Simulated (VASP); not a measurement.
## Molecules on wurtzite GaN(10-10)

Do small molecules bind whole or split on this face, and how strongly? Model: wurtzite GaN(10-10), 2 x 1, four double layers.

Method: PBE with D3(BJ); plane waves and PAW (Ga_d, N), in the first sound run; inputs show where later runs differ, in VASP 6.6.1.

Most raw output is cut from this account.

**1. The starting structure**

The cell holds 32 atoms: 16 Ga and 16 N. Cell: a = 6.429 Å, b = 5.226 Å, c = 23.279 Å, α = 90.0°, β = 90.0°, γ = 90.0°. It derives from GaN. Vacuum lies along c.

**2. Relax the state, PBE**

State “clean”: the free atoms relax, with the lowest layers held.

Level: PBE with D3(BJ); plane waves and PAW (Ga_d, N).

File INCAR:

```
SYSTEM = GaN
PREC = Normal
ENCUT = 400
EDIFF = 1E-05
NELM = 120
ISMEAR = 0
SIGMA = 0.05
LREAL = Auto
ALGO = Fast
GGA = PE
IVDW = 12
NBANDS = 168
LASPH = .TRUE.
LORBIT = 11
LWAVE = .FALSE.
LCHARG = .FALSE.
NCORE = 4
IBRION = 2
NSW = 90
ISIF = 2
EDIFFG = -0.04
POTIM = 0.4
MAXMIX = 40
IDIPOL = 3
LDIPOL = .TRUE.
DIPOL = 0.5 0.5 0.5
ISYM = 0
```

File POSCAR:

```
GaN
1.0
    6.4290240000      0.0000000000      0.0000000000
    0.0000000000      5.2264800000      0.0000000000
    0.0000000000      0.0000000000     23.2794968440
Ga N
16 16
Selective dynamics
Direct
    0.0000000000      0.0000000000      0.3405550270  F F F
    0.0000000000      0.0000000000      0.5797224860  T T T
    0.5000000000      0.0000000000      0.3405550270  F F F
    0.5000000000      0.0000000000      0.5797224860  T T T
    0.2500000000      0.0000000000      0.4601387570  T T T
    0.2500000000      0.0000000000      0.6993062160  T T T
    0.7500000000      0.0000000000      0.4601387570  T T T
    0.7500000000      0.0000000000      0.6993062160  T T T
[... 20 atom lines left out ...]
    0.2500000000      0.8770000000      0.3006937840  F F F
    0.2500000000      0.8770000000      0.5398612430  T T T
    0.7500000000      0.8770000000      0.3006937840  F F F
    0.7500000000      0.8770000000      0.5398612430  T T T
```

File KPOINTS:

```
Automatic mesh
0
Monkhorst-Pack
2 2 1
0 0 0
```

Potentials, in the order of the species: Ga_d and N (PBE family, release 64).

Launch:

```console
> mpirun -np 4 vasp_std
```

Wall time 7.1 min (4 MPI ranks of Intel Xeon Platinum 8559C (Emerald Rapids), shared host); peak memory 0.94 GiB.

Read from the output:

| Quantity | Value |
| --- | --- |
| energy(sigma→0) of the program | -193.7006 eV |
| ionic steps | 18 |

**3. Potential of the state, PBE**

State “clean”: a tighter run that also writes the potential.

Level: PBE with D3(BJ); plane waves and PAW (Ga_d, N).

File INCAR:

```
SYSTEM = GaN
PREC = Normal
ENCUT = 400
EDIFF = 1E-06
NELM = 120
ISMEAR = 0
SIGMA = 0.05
LREAL = Auto
ALGO = Fast
GGA = PE
IVDW = 12
NBANDS = 168
LASPH = .TRUE.
LORBIT = 11
LWAVE = .FALSE.
LCHARG = .TRUE.
NCORE = 4
IDIPOL = 3
LDIPOL = .TRUE.
DIPOL = 0.5 0.5 0.5
LVHAR = .TRUE.
LVACPOTAV = .TRUE.
NEDOS = 1500
```

File POSCAR:

```
GaN
1.0
    6.4290240000      0.0000000000      0.0000000000
    0.0000000000      5.2264800000      0.0000000000
    0.0000000000      0.0000000000     23.2794968440
Ga N
16 16
Selective dynamics
Direct
    0.0000000000      0.0000000000      0.3405550270  F F F
    0.9999999160      0.0025864969      0.5780680795  T T T
    0.5000000000      0.0000000000      0.3405550270  F F F
    0.4999999321      0.0025867336      0.5780680499  T T T
    0.2500000734      0.0044609163      0.4604209726  T T T
    0.2499999594      0.0279010363      0.6875635843  T T T
    0.7499999698      0.0044608813      0.4604209392  T T T
    0.7499995626      0.0279007770      0.6875634896  T T T
[... 20 atom lines left out ...]
    0.2500000000      0.8770000000      0.3006937840  F F F
    0.2499999457      0.8767481643      0.5404758948  T T T
    0.7500000000      0.8770000000      0.3006937840  F F F
    0.7499999805      0.8767479145      0.5404760215  T T T
```

KPOINTS is that of step 2.

Launch:

```console
> mpirun -np 4 vasp_std
```

Elapsed: 45 s, on 4 MPI ranks; peak memory 0.8 GiB; 2.8 min of CPU time.

This run gave:

| Item | Value |
| --- | --- |
| energy(sigma→0) of the program | -193.7006 eV |

**4. Relax the state, PBE**

State “CH3OH, split”: the free atoms relax, with the lowest layers held.

This step took 2 runs, an earlier one stopped by its limit of time or steps; the last is shown.

Level: PBE with D3(BJ); plane waves and PAW (Ga_d, N, O, H, C).

System, named by how it was started: CH3OH split on wurtzite GaN(10-10), 2 x 1, four double layers. The cell holds 38 atoms: 16 Ga, 16 N, 1 O, 4 H and 1 C. Cell: a = 6.429 Å, b = 5.226 Å, c = 27.006 Å, α = 90.0°, β = 90.0°, γ = 90.0°. It derives from GaN. Vacuum lies along c.

File INCAR:

```
SYSTEM = Ga16H4CN16O
PREC = Normal
ENCUT = 400
EDIFF = 1E-05
NELM = 120
ISMEAR = 0
SIGMA = 0.05
LREAL = Auto
ALGO = Fast
GGA = PE
IVDW = 12
NBANDS = 180
LASPH = .TRUE.
LORBIT = 11
LWAVE = .FALSE.
LCHARG = .FALSE.
NCORE = 4
IBRION = 2
NSW = 90
ISIF = 2
EDIFFG = -0.04
POTIM = 0.25
MAXMIX = 40
IDIPOL = 3
LDIPOL = .TRUE.
DIPOL = 0.5 0.5 0.472
ISYM = 0
```

File POSCAR:

```
Ga16H4CN16O
1.0
    6.4290240000      0.0000000000      0.0000000000
    0.0000000000      5.2264800000      0.0000000000
    0.0000000000      0.0000000000     27.0059212310
Ga N O H C
16 16 1 4 1
Selective dynamics
Direct
    0.0000000000      0.0000000000      0.2935633860  F F F
    0.0034284191      0.0228960897      0.4978588937  T T T
    0.5000000000      0.0000000000      0.2935633860  F F F
    0.4993906211      0.0233482539      0.4977542813  T T T
    0.2504245707      0.0169027734      0.3960505800  T T T
    0.2509946365      0.0246651094      0.6021890956  T T T
    0.7505913561      0.0164966231      0.3963774954  T T T
    0.7518680859      0.0508923390      0.5904174474  T T T
[... 26 atom lines left out ...]
    0.2732800017      0.0470678633      0.7352080702  T T T
    0.5034576097      0.8926429997      0.7130762023  T T T
    0.4329638969      0.2004765748      0.6904961873  T T T
    0.3696541754      0.0131779298      0.7021494493  T T T
```

KPOINTS is that of step 3.

PAW data sets: Ga_d, N, O, H and C (PBE family, release 64).

Launch:

```console
> mpirun -np 4 vasp_std
```

The job ended after 84 s (4 MPI ranks; peak memory 1 GiB; 5.5 min of CPU time).

Numbers from this step:

* energy(sigma→0) of the program: -226.3597 eV
* ionic steps: 4

**5. Potential of the state, PBE**

State “CH3OH, split”: a tighter run that also writes the potential.

Level: PBE with D3(BJ); plane waves and PAW (Ga_d, N, O, H, C).

File INCAR:

```
SYSTEM = Ga16H4CN16O
PREC = Normal
ENCUT = 400
EDIFF = 1E-06
NELM = 120
ISMEAR = 0
SIGMA = 0.05
LREAL = Auto
ALGO = Fast
GGA = PE
IVDW = 12
NBANDS = 180
LASPH = .TRUE.
LORBIT = 11
LWAVE = .FALSE.
LCHARG = .TRUE.
NCORE = 4
IDIPOL = 3
LDIPOL = .TRUE.
DIPOL = 0.5 0.5 0.471
LVHAR = .TRUE.
LVACPOTAV = .TRUE.
NEDOS = 1500
```

File POSCAR:

```
Ga16H4CN16O
1.0
    6.4290240000      0.0000000000      0.0000000000
    0.0000000000      5.2264800000      0.0000000000
    0.0000000000      0.0000000000     27.0059212310
Ga N O H C
16 16 1 4 1
Selective dynamics
Direct
    0.0000000000      0.0000000000      0.2935633860  F F F
    0.0035030992      0.0227518454      0.4978291275  T T T
    0.5000000000      0.0000000000      0.2935633860  F F F
    0.4993319990      0.0231729037      0.4977147391  T T T
    0.2504646145      0.0169055901      0.3960565786  T T T
    0.2509007623      0.0241878019      0.6021677461  T T T
    0.7506075690      0.0164473765      0.3964401678  T T T
    0.7519587824      0.0508570426      0.5904636194  T T T
[... 26 atom lines left out ...]
    0.2732433692      0.0468472714      0.7353071387  T T T
    0.5033740815      0.8922815188      0.7130767499  T T T
    0.4329474034      0.2005647730      0.6904520097  T T T
    0.3697126041      0.0128001538      0.7021667805  T T T
```

KPOINTS is that of step 4.

Launch:

```console
> mpirun -np 4 vasp_std
```

Run time: 64 s. Hardware: 4 MPI ranks; peak memory 0.94 GiB.

Read from the output:

| Quantity | Value |
| --- | --- |
| energy(sigma→0) of the program | -226.3597 eV |

**6. Free molecule: CH3OH, PBE**

Each gas relaxes alone in a box.

Level: PBE with D3(BJ); plane waves and PAW (C, O, H).

System, named by how it was started: H4CO (CH3OH). The cell holds 6 atoms: 1 C, 1 O and 4 H. Cell: a = 12.000 Å, b = 13.500 Å, c = 13.000 Å, α = 90.0°, β = 90.0°, γ = 90.0°. Vacuum lies along a, b and c.

File INCAR:

```
SYSTEM = H4CO
PREC = Normal
ENCUT = 400
EDIFF = 1E-05
NELM = 120
ISMEAR = 0
SIGMA = 0.01
LREAL = Auto
ALGO = Normal
GGA = PE
IVDW = 12
NBANDS = 13
LASPH = .TRUE.
LORBIT = 11
LWAVE = .FALSE.
LCHARG = .FALSE.
NCORE = 3
IBRION = 2
NSW = 60
ISIF = 2
EDIFFG = -0.03
POTIM = 0.4
MAXMIX = 40
ISYM = 0
```

File POSCAR:

```
H4CO
1.0
   12.0000000000      0.0000000000      0.0000000000
    0.0000000000     13.5000000000      0.0000000000
    0.0000000000      0.0000000000     13.0000000000
C O H
1 1 4
Direct
    0.5050125000      0.5480333300      0.5000000000
    0.5050125000      0.4426259300      0.5000000000
    0.4178541700      0.5706555600      0.5000000000
    0.5821458300      0.4211518500      0.5000000000
    0.5453625000      0.5788481500      0.5686000000
    0.5453625000      0.5788481500      0.4314000000
```

File KPOINTS:

```
Automatic mesh
0
Gamma
1 1 1
0 0 0
```

PAW data sets: C, O and H (PBE family, release 64).

Launch:

```console
> mpirun -np 3 vasp_gam
```

It took 38 s on 3 MPI ranks; peak memory 0.93 GiB; 1.8 min of CPU time.

Read from the output:

| Quantity | Value |
| --- | --- |
| energy(sigma→0) of the program | -30.2875 eV |
| ionic steps | 10 |

**7. Other level, r2SCAN+rVV10**

The geometry is held, and the energy is taken at another level.

Level: r2SCAN with rVV10; plane waves and PAW (Ga_d, N, O, H, C).

System, named by how it was started: CH3OH split on wurtzite GaN(10-10), 2 x 1, four double layers. The cell holds 38 atoms: 16 Ga, 16 N, 1 O, 4 H and 1 C. Cell: a = 6.429 Å, b = 5.226 Å, c = 27.006 Å, α = 90.0°, β = 90.0°, γ = 90.0°. It derives from GaN. Vacuum lies along c.

File INCAR:

```
SYSTEM = Ga16H4CN16O
PREC = Normal
ENCUT = 400
EDIFF = 1E-05
NELM = 120
ISMEAR = 0
SIGMA = 0.05
LREAL = Auto
ALGO = Normal
METAGGA = R2SCAN
LUSE_VDW = .TRUE.
IVDW_NL = 2
BPARAM = 11.95
CPARAM = 0.0093
LASPH = .TRUE.
NBANDS = 180
LORBIT = 11
LWAVE = .FALSE.
LCHARG = .FALSE.
NCORE = 4
IDIPOL = 3
LDIPOL = .TRUE.
DIPOL = 0.5 0.5 0.471
ISYM = 0
```

File POSCAR:

```
Ga16H4CN16O
1.0
    6.4290240000      0.0000000000      0.0000000000
    0.0000000000      5.2264800000      0.0000000000
    0.0000000000      0.0000000000     27.0059212310
Ga N O H C
16 16 1 4 1
Selective dynamics
Direct
    0.0000000000      0.0000000000      0.2935633860  F F F
    0.0035030992      0.0227518454      0.4978291275  T T T
    0.5000000000      0.0000000000      0.2935633860  F F F
    0.4993319990      0.0231729037      0.4977147391  T T T
    0.2504646145      0.0169055901      0.3960565786  T T T
    0.2509007623      0.0241878019      0.6021677461  T T T
    0.7506075690      0.0164473765      0.3964401678  T T T
    0.7519587824      0.0508570426      0.5904636194  T T T
[... 26 atom lines left out ...]
    0.2732433692      0.0468472714      0.7353071387  T T T
    0.5033740815      0.8922815188      0.7130767499  T T T
    0.4329474034      0.2005647730      0.6904520097  T T T
    0.3697126041      0.0128001538      0.7021667805  T T T
```

File KPOINTS:

```
Automatic mesh
0
Monkhorst-Pack
2 2 1
0 0 0
```

PAW data sets: Ga_d, N, O, H and C (PBE family, release 64).

Launch:

```console
> mpirun -np 4 vasp_std
```

Wall time 6 min (4 MPI ranks); peak memory 1.3 GiB.

Read from the output:

```
energy(sigma→0) of the program : -366.8786 eV
```

**8. The energy by hand**

For “CH3OH, split”, from the relaxed energies at PBE+D3(BJ): [-226.360 − (-193.701) − (1) × (-30.288)] = -2.37 eV.

**9. The table**

The other members went through these steps as far as the tables show, with one cutoff; 39 runs are not shown, of which 9 ended short or failed. The session took 36 core hours (wall time by ranks) on a shared machine.

Adsorption energy against the free molecule; static energies, no zero-point or thermal terms; gaps and levels are left out, since the shifted mesh misses the zone centre.

```csv
state,from state,gas taken up (+) or given off (-),"energy, PBE+D3(BJ) (eV)","energy, r2SCAN+rVV10 (eV)"
clean,,,,
"H2O, split",clean,+1 H2O,-2.36,-2.61
"HF, whole",clean,+1 HF,-2.77,-3.03
"HF, split",clean,+1 HF,-2.78,-3.04
"HCl, whole",clean,+1 HCl,-3.11,-3.33
"HCl, split",clean,+1 HCl,-3.10,-3.32
"NH3, whole",clean,+1 NH3,-1.51,-1.63
"NH3, split",clean,+1 NH3,-2.02,-2.20
"CH3OH, split",clean,+1 CH3OH,-2.37,
```

A blank entry does not apply, was not run or did not finish.

```csv
state,nearest pair between the added atoms and the rest,its distance (Å)
clean,,
"H2O, split",H-N,1.03
"HF, whole",H-N,1.03
"HF, split",H-N,1.03
"HCl, whole",H-N,1.03
"HCl, split",H-N,1.03
"NH3, whole",H-N,1.70
"NH3, split",H-N,1.04
"CH3OH, split",H-N,1.03
```

**10. Outcome**

```
H2O, split   : binding -2.36 eV
HF, whole    : binding -2.77 eV
HF, split    : binding -2.78 eV
HCl, whole   : binding -3.11 eV
HCl, split   : binding -3.10 eV
NH3, whole   : binding -1.51 eV
NH3, split   : binding -2.02 eV
CH3OH, split : binding -2.37 eV
```

At PBE+D3(BJ), taking the lower tabled end of each molecule, HCl binds most strongly (-3.11 eV) and, of those with both ends, NH3 least (-2.02 eV). The split start ends lower for NH3. For HF and HCl both starts end within 0.05 eV of each other. The names give the start; a molecule may split or join in the relaxation. HF and HCl started whole and ended with a hydrogen bound to the surface. r2SCAN+rVV10 on the same geometries moves the energies by -0.26 to -0.12 eV. Begun but not finished, and so missing from tables and rankings: H2O, whole and CH3OH, whole. Energies that differ by a few hundredths of an eV are ties at this force threshold. One start was relaxed for each state, in a small cell at high coverage; entropy of the gases, which favours steps that give off gas, is left out.

[Lines on the potential files, build, host, timing and source positions are cut from VASP's logs without a mark.]

[Logs are printed without paths, hosts, clocks, repeated set-up lines and the standing remarks that a program may print on its own settings, such as how far it seeks lower states.]

[Hosts, paths, dates, database ids (printed as entryN), source tags and the programs' standing remarks are cut or masked in the printed files.]

[In band tables of VASP the shares of atoms and orbitals are scaled to a sum of 1 inside the atoms' spheres.]
